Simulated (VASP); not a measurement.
These are LDA (Ceperley-Alder, Perdew-Zunger), VASP's LDA PAW potentials (set 64) (plane waves; VASP 6.6.1) values and carry that method's errors.

A VASP calculation is set up with these files.

KPOINTS:
```
K-points
0
Gamma
  8 8 6
```

File POSCAR:
```
CaSi2
1
    3.8472493400    -0.0000000000    -0.0000000000
   -1.9236246700     3.3318152573     0.0000000000
    0.0000000000     0.0000000000     4.7168988619
Ca Si
1 2
Direct
  0.0000000000   0.0000000000   0.0000000000
  0.6666670000   0.3333330000   0.5859693874
  0.3333330000   0.6666670000   0.4140306126
```

### INCAR
```
SYSTEM = CaSi2
PREC = Accurate
ENCUT = 400
EDIFF = 1E-6
NELM = 100
ALGO = Normal
LREAL = .FALSE.
LASPH = .TRUE.
ISMEAR = 1
SIGMA = 0.1
LWAVE = .FALSE.
LCHARG = .FALSE.
IBRION = 2
ISIF = 3
NSW = 60
EDIFFG = -0.02
```

POTCAR, in this order: Ca_sv Si (LDA.64 set). Program: vasp_std.

The resulting files:

File OSZICAR:
```
       N       E                     dE             d eps       ncg     rms          rms(c)
DAV:   1     0.820444621447E+02    0.82044E+02   -0.72999E+03  1300   0.103E+03
DAV:   2    -0.121352667967E+02   -0.94180E+02   -0.91810E+02  1510   0.251E+02
DAV:   3    -0.154982654706E+02   -0.33630E+01   -0.32747E+01  1986   0.435E+01
DAV:   4    -0.156469356711E+02   -0.14867E+00   -0.14846E+00  1932   0.812E+00
DAV:   5    -0.156495148410E+02   -0.25792E-02   -0.25791E-02  1880   0.104E+00    0.582E+00
DAV:   6    -0.155176132843E+02    0.13190E+00   -0.82977E-02  1633   0.196E+00    0.346E+00
DAV:   7    -0.154595293145E+02    0.58084E-01   -0.12237E-01  1714   0.258E+00    0.208E-01
DAV:   8    -0.154591012355E+02    0.42808E-03   -0.10267E-02  1647   0.563E-01    0.913E-02
DAV:   9    -0.154591374916E+02   -0.36256E-04   -0.36435E-04  1948   0.123E-01    0.568E-02
DAV:  10    -0.154591466428E+02   -0.91512E-05   -0.48294E-05  1753   0.459E-02    0.114E-02
DAV:  11    -0.154591455403E+02    0.11024E-05   -0.61427E-06  1680   0.199E-02    0.705E-03
DAV:  12    -0.154591455380E+02    0.23645E-08   -0.26822E-07   925   0.380E-03
   1 F= -.15459146E+02 E0= -.15459185E+02  d E =-.154591E+02
       N       E                     dE             d eps       ncg     rms          rms(c)
DAV:   1    -0.154593215975E+02   -0.17606E-03   -0.25846E-03  1395   0.312E-01    0.194E-02
DAV:   2    -0.154593252830E+02   -0.36856E-05   -0.98555E-05  1715   0.765E-02    0.116E-02
DAV:   3    -0.154593237276E+02    0.15555E-05   -0.47064E-06  1682   0.197E-02    0.587E-03
DAV:   4    -0.154593236140E+02    0.11358E-06   -0.74658E-07   986   0.671E-03
   2 F= -.15459324E+02 E0= -.15459369E+02  d E =-.178076E-03
       N       E                     dE             d eps       ncg     rms          rms(c)
DAV:   1    -0.154593853051E+02   -0.61578E-04   -0.30331E-03  1350   0.337E-01    0.212E-02
DAV:   2    -0.154593897931E+02   -0.44880E-05   -0.11400E-04  1715   0.812E-02    0.123E-02
DAV:   3    -0.154593881134E+02    0.16796E-05   -0.55649E-06  1718   0.212E-02    0.629E-03
DAV:   4    -0.154593880140E+02    0.99477E-07   -0.81973E-07  1035   0.682E-03
   3 F= -.15459388E+02 E0= -.15459435E+02  d E =-.242476E-03
```

File OUTCAR:
```
------------------------ aborting loop because EDIFF is reached ----------------------------------------
  FORCE on cell =-STRESS in cart. coord.  units (eV):
  Direction    XX          YY          ZZ          XY          YZ          ZX
  --------------------------------------------------------------------------------------
  Total       -0.0249284     -0.0249284      0.0013777      0.0000000     -0.0000000     -0.0000000
  in kB       -0.6602382     -0.6602380      0.0364897      0.0000000     -0.0000000     -0.0000000
  external PRESSURE =      -0.4279955 kB  Pullay stress =       0.0000000 kB
  volume of cell :       60.49
      direct lattice vectors                 reciprocal lattice vectors
     3.848122384  0.000000000 -0.000000000     0.259866995  0.150034298 -0.000000000
    -1.924061192  3.332571335 -0.000000000     0.000000000  0.300068596  0.000000000
     0.000000000  0.000000000  4.717109355     0.000000000  0.000000000  0.211994237
  FREE ENERGIE OF THE ION-ELECTRON SYSTEM (eV)
  ---------------------------------------------------
  free  energy   TOTEN  =       -15.4593880140 eV

  energy  without entropy=      -15.4595276598  energy(sigma->0) =      -15.45943456

 reached required accuracy - stopping structural energy minimisation
```
(Selected blocks of OUTCAR.)

### CONTCAR
```
CaSi2
   1.00000000000000
     3.8481223837585885    0.0000000000000000   -0.0000000000000000
    -1.9240611918792943    3.3325713350972701   -0.0000000000000000
     0.0000000000000000    0.0000000000000000    4.7171093546181346
  Ca              Si
     1     2
Direct
     0.0000000000000000    0.0000000000000000    1.0000000000000000
     0.6666669999999968    0.3333330000000032    0.5870156436097060
     0.3333330000000032    0.6666669999999968    0.4129843563902939
```

The structure comes from a computed database's CaSi2 entry (P-3m1); how it stands against other phases isn't given here. This run relaxes it. Symmetry was kept, so distortions that lower it aren't found. The start is the result of an earlier pass.
